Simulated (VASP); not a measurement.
An input for the unnamed code (written as the equivalent of a VASP run, and not itself run):

Unnamed-code input:
```yaml
crystal:
  lattice:
    - [0.0000000, 2.9713970, 2.9713970]
    - [2.9713970, 0.0000000, 2.9713970]
    - [2.9713970, 2.9713970, 0.0000000]
  atoms:
    - { symbol: Al, position: [0.2500000, 0.2500000, 0.2500000] }
    - { symbol: Al, position: [0.7331729, 0.7331729, 0.7668271] }
    - { symbol: Pt, position: [0.0000000, 0.0000000, 0.0000000] }
kpoints:
  mp_grid: { grid: [8, 8, 8] }
hamiltonian:
  xc: pbe
  pseudopotentials: { kind: paw }
scf:
  occupations: { method: methfessel_paxton, width: 0.1 }
  max_iter: 100
output: { forces: true, stress: true, eigenvalues: true }
```

Q: Translate this input to VASP (INCAR, KPOINTS, POSCAR, choice of POTCAR).

A: Several could match; the one computed here: 
KPOINTS:
```
Automatic mesh
0
Gamma
8 8 8
0 0 0
```

### POSCAR
```
PtAl2
1
    0.0000000000     2.9713969636     2.9713969636
    2.9713969636     0.0000000000     2.9713969636
    2.9713969636     2.9713969636     0.0000000000
Al Pt
2 1
Direct
  0.2500000000   0.2500000000   0.2500000000
  0.7331728979   0.7331728979   0.7668271021
  0.0000000000   0.0000000000   0.0000000000
```

INCAR:
```
SYSTEM = PtAl2
PREC = Accurate
ENCUT = 480
EDIFF = 1E-7
NELM = 100
ALGO = Normal
LREAL = .FALSE.
LASPH = .TRUE.
ISMEAR = 1
SIGMA = 0.1
GGA = PE
LMAXMIX = 6
LWAVE = .FALSE.
LCHARG = .FALSE.
ISIF = 2
```

POTCAR, in this order: Al Pt (PBE.64 set). Program: vasp_std.

Limits of the translation: each code has its own PAW files, so the cut-off isn't converted (ENCUT is set for VASP's; basis.ecutwfc is left out, and the unnamed code then takes the one that its files recommend); the unnamed code stops its SCF on the density residual and VASP on the energy change (EDIFF).

The compound is PtAl2 in the fluorite structure. This cell was strained or had an atom moved on purpose.
